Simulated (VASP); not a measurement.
Computed with PBE GGA, VASP's PBE PAW potentials (set 64) (plane waves; VASP 6.6.1).

VASP input:

KPOINTS:
```
Regular mesh
0
G
  8 8 8
```

### POSCAR
```
ZnSe
1
    0.0000000000     2.9048767394     2.9048767394
    2.9048767394     0.0000000000     2.9048767394
    2.9048767394     2.9048767394     0.0000000000
Zn Se
1 1
Direct
  0.0000000000   0.0000000000   0.0000000000
  0.2500000000   0.2500000000   0.2500000000
```

INCAR:
```
SYSTEM = ZnSe
PREC = Accurate
ENCUT = 400
EDIFF = 1E-8
NELM = 100
ALGO = Normal
LREAL = .FALSE.
LASPH = .TRUE.
ISMEAR = 0
SIGMA = 0.01
GGA = PE
LMAXMIX = 4
LWAVE = .FALSE.
LCHARG = .FALSE.
LEPSILON = .TRUE.
```

POTCAR, in this order: Zn Se (PBE.64 set). Program: vasp_std.

What VASP printed:

File OUTCAR:
```


 HEAD OF MICROSCOPIC STATIC DIELECTRIC TENSOR (INDEPENDENT PARTICLE, excluding Hartree and local field effects)
 ------------------------------------------------------
           8.903936     0.000000    -0.000000
          -0.000000     8.903936     0.000000
           0.000000     0.000000     8.903936
 ------------------------------------------------------

 MACROSCOPIC STATIC DIELECTRIC TENSOR (including local field effects in DFT)
 ------------------------------------------------------
           8.536903    -0.000000     0.000000
           0.000000     8.536903    -0.000000
          -0.000000     0.000000     8.536903
 ------------------------------------------------------

 PIEZOELECTRIC TENSOR (including local field effects)  for field in x, y, z        (e  Angst)
          XX          YY          ZZ          XY          YZ          ZX
  --------------------------------------------------------------------------------
  x     0.00000     0.00000    -0.00000     0.00000    -2.31875    -0.00000
  y     0.00000     0.00000    -0.00000     0.00000     0.00000    -2.31875
  z     0.00000    -0.00000    -0.00000    -2.31875     0.00000     0.00000

 PIEZOELECTRIC TENSOR (including local field effects)  for field in x, y, z        (C/m^2)
          XX          YY          ZZ          XY          YZ          ZX
  --------------------------------------------------------------------------------
  x     0.00000     0.00000    -0.00000     0.00000    -0.75779    -0.00000
  y     0.00000     0.00000    -0.00000     0.00000     0.00000    -0.75779
  z     0.00000    -0.00000    -0.00000    -0.75779     0.00000     0.00000

 BORN EFFECTIVE CHARGES (including local field effects) (in |e|, cummulative output)
 ---------------------------------------------------------------------------------
 ion    1
    1     2.21108     0.00000    -0.00000
    2     0.00000     2.21108     0.00000
    3     0.00000     0.00000     2.21108
 ion    2
    1    -2.21108    -0.00000     0.00000
    2    -0.00000    -2.21108     0.00000
    3    -0.00000    -0.00000    -2.21108
```
(Selected blocks of OUTCAR.)

OUTCAR:
```
 val. band max:        1.0046355718   @ k =   0.0000   0.0000   0.0000

 cond. band min:       2.0028643378   @ k =   0.0000   0.0000   0.0000


 Fermi energy:         1.1031963701

 k-point     1 :       0.0000    0.0000    0.0000
  band No.  band energies     occupation
      1     -11.8069      2.00000
      2      -5.2961      2.00000
      3      -5.2961      2.00000
      4      -5.2961      2.00000
      5      -4.9896      2.00000
      6      -4.9896      2.00000
      7       1.0046      2.00000
      8       1.0046      2.00000
      9       1.0046      2.00000
     10       2.0029      0.00000
     11       6.8186      0.00000
     12       6.8186      0.00000
     13       6.8186      0.00000

 k-point     2 :       0.1250    0.0000    0.0000
  band No.  band energies     occupation
      1     -11.7202      2.00000
      2      -5.2854      2.00000
      3      -5.2828      2.00000
      4      -5.2828      2.00000
      5      -4.9909      2.00000
      6      -4.9909      2.00000
      7      -0.2706      2.00000
      8       0.8724      2.00000
      9       0.8724      2.00000
     10       3.0087      0.00000
     11       6.7139      0.00000
     12       7.0483      0.00000
     13       7.0483      0.00000

 k-point     3 :       0.2500    0.0000    0.0000
  band No.  band energies     occupation
      1     -11.4967      2.00000
      2      -5.2535      2.00000
      3      -5.2535      2.00000
      4      -5.2248      2.00000
      5      -4.9895      2.00000
      6      -4.9895      2.00000
      7      -1.8598      2.00000
      8       0.5868      2.00000
      9       0.5868      2.00000
     10       3.5523      0.00000
     11       7.3664      0.00000
     12       7.4038      0.00000
     13       7.4038      0.00000

 k-point     4 :       0.3750    0.0000    0.0000
  band No.  band energies     occupation
      1     -11.2494      2.00000
      2      -5.2298      2.00000
      3      -5.2298      2.00000
...
```

The dielectric response may not be converged in the k-mesh; for small gaps it tends to come out too large.

The compound is ZnSe in the zinc blende structure. This cell is one point of a volume scan, at 1.04 of the reference volume.
